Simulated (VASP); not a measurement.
VASP runs on NbB (space group Cmcm) share one base input (PBEsol GGA, plane waves, VASP's PBE PAW potentials (set 64)) and change the settings named in each case.

**KPOINTS**
```
Automatic mesh
0
Gamma
8 8 8
0 0 0
```

**INCAR**
```
! general
SYSTEM   =  NbB
PREC     =  Accurate
ENCUT    =  700
LREAL    =  .False.
LASPH    =  .True.

! electronic loop
EDIFF    =  1E-7
NELM     =  100
ALGO     =  Normal
LMAXMIX  =  4

! smearing
ISMEAR   =  1
SIGMA    =  0.1

! functional
GGA      =  PS

! ions
ISIF     =  2

! output
LWAVE    =  .False.
LCHARG   =  .False.
```

File POSCAR:
```
NbB
4.3905550
  0.3772176866  -1.0000000000   0.0000000000
  0.3772176866   1.0000000000   0.0000000000
  0.0000000000   0.0000000000   0.7232343064
Nb B
2 2
Cart
  0.3772176866  -0.7093000000   0.5424257298
  0.3772176866   0.7093000000   0.1808085766
  0.3772176866  -0.1159800000   0.5424257298
  0.3772176866   0.1159800000   0.1808085766
```

POTCAR, in this order: Nb_sv B (PBE.64 set). Program: vasp_std.

```json
[
 {"change": "base run", "E (eV/atom)": "-9.8395", "P (GPa)": "-7.74", "−TS (eV)": "0.0002", "electronic steps": "15"},
 {"change": "NBANDS = 17, NEDOS = 601", "E (eV/atom)": "-9.8388", "P (GPa)": "-7.70", "−TS (eV)": "0.0000", "electronic steps": "28"},
 {"change": "NBANDS = 18, NEDOS = 601", "E (eV/atom)": "-9.8395", "P (GPa)": "-7.71", "−TS (eV)": "0.0002", "electronic steps": "17"},
 {"change": "NBANDS = 20, NEDOS = 601", "E (eV/atom)": "-9.8395", "P (GPa)": "-7.74", "−TS (eV)": "0.0002", "electronic steps": "15"},
 {"change": "NBANDS = 24, NEDOS = 601", "E (eV/atom)": "-9.8395", "P (GPa)": "-7.74", "−TS (eV)": "0.0002", "electronic steps": "15"},
 {"change": "NBANDS = 32, NEDOS = 601", "E (eV/atom)": "-9.8395", "P (GPa)": "-7.74", "−TS (eV)": "0.0002", "electronic steps": "14"},
 {"change": "NBANDS = 48, NEDOS = 601", "E (eV/atom)": "-9.8395", "P (GPa)": "-7.74", "−TS (eV)": "0.0002", "electronic steps": "16"},
 {"change": "NBANDS = 80, NEDOS = 601", "E (eV/atom)": "-9.8395", "P (GPa)": "-7.73", "−TS (eV)": "0.0002", "electronic steps": "14"},
 {"change": "NBANDS = 144, NEDOS = 601", "E (eV/atom)": "-9.8395", "P (GPa)": "-7.73", "−TS (eV)": "0.0002", "electronic steps": "13"}
]
```

The structure comes from a computed database's NbB entry (Cmcm); how it stands against other phases isn't given here. The cell was not relaxed at this level.
